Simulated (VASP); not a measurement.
A convergence study with VASP on Hf (hcp): one setting is varied, all else stays as given below, so the limit is that of these other settings. The cell's lengths are 1 % over those of the tabulated start and one atom is moved, so it is off equilibrium.

```
Hf
1.0
    1.61095    -2.79025     0.00000
    1.61095     2.79025     0.00000
    0.00000     0.00000     5.10050
Hf
2
Cartesian
  1.61095   0.93008   1.27513
  1.67155  -0.93008   3.82538
```

Level of theory: PBE GGA, VASP's PBE PAW potentials (set 64) (plane waves; VASP). The tightest run used: 1000 eV cut-off, 15×15×8 Γ-centred mesh, first-order Methfessel-Paxton smearing of 0.10 eV, potentials Hf_pv.

The reference is ENCUT = 1000, which took about 6 core-minutes. The timings are rough (shared machines, no repeats); factors under 2 mean little.

Task: Of the settings ENCUT = 150; ENCUT = 200; ENCUT = 250; ENCUT = 300; ENCUT = 350; ENCUT = 400; ENCUT = 450; ENCUT = 500; ENCUT = 550; ENCUT = 600; ENCUT = 650; ENCUT = 700; ENCUT = 750; ENCUT = 800; ENCUT = 850; ENCUT = 1000, which is the lowest that keeps the difference from the reference in E (eV/atom) within 0.01 from there on, and what does it cost?

Result: ENCUT = 250; its cost over the reference is about 1/5.
```json
[
 {"setting": "ENCUT = 150", "difference in E (eV/atom)": "0.2308", "cost over the reference": "about 1/10"},
 {"setting": "ENCUT = 200", "difference in E (eV/atom)": "0.0300", "cost over the reference": "about 1/8"},
 {"setting": "ENCUT = 250", "difference in E (eV/atom)": "0.0075", "cost over the reference": "about 1/5"},
 {"setting": "ENCUT = 300", "difference in E (eV/atom)": "0.0035", "cost over the reference": "about 1/5"},
 {"setting": "ENCUT = 350", "difference in E (eV/atom)": "0.0019", "cost over the reference": "about 1/4"},
 {"setting": "ENCUT = 400", "difference in E (eV/atom)": "0.0010", "cost over the reference": "about 1/3"},
 {"setting": "ENCUT = 450", "difference in E (eV/atom)": "0.0005", "cost over the reference": "about 1/3"},
 {"setting": "ENCUT = 500", "difference in E (eV/atom)": "0.0003", "cost over the reference": "about 1/3"},
 {"setting": "ENCUT = 550", "difference in E (eV/atom)": "0.0002", "cost over the reference": "within a factor of 2"},
 {"setting": "ENCUT = 600", "difference in E (eV/atom)": "0.0000", "cost over the reference": "within a factor of 2"},
 {"setting": "ENCUT = 650", "difference in E (eV/atom)": "0.0001", "cost over the reference": "within a factor of 2"},
 {"setting": "ENCUT = 700", "difference in E (eV/atom)": "0.0002", "cost over the reference": "within a factor of 2"},
 {"setting": "ENCUT = 750", "difference in E (eV/atom)": "0.0002", "cost over the reference": "within a factor of 2"},
 {"setting": "ENCUT = 800", "difference in E (eV/atom)": "0.0001", "cost over the reference": "within a factor of 2"},
 {"setting": "ENCUT = 850", "difference in E (eV/atom)": "0.0001", "cost over the reference": "within a factor of 2"},
 {"setting": "ENCUT = 1000", "difference in E (eV/atom)": "0.0000", "cost over the reference": "reference"}
]
```

Left out are rungs that failed or repeat a setting and relaxations that didn't move; long series are thinned to 24 rows.

The compound is Hf in the hcp structure. The cell was not relaxed at this level, it is distorted from the ideal structure.
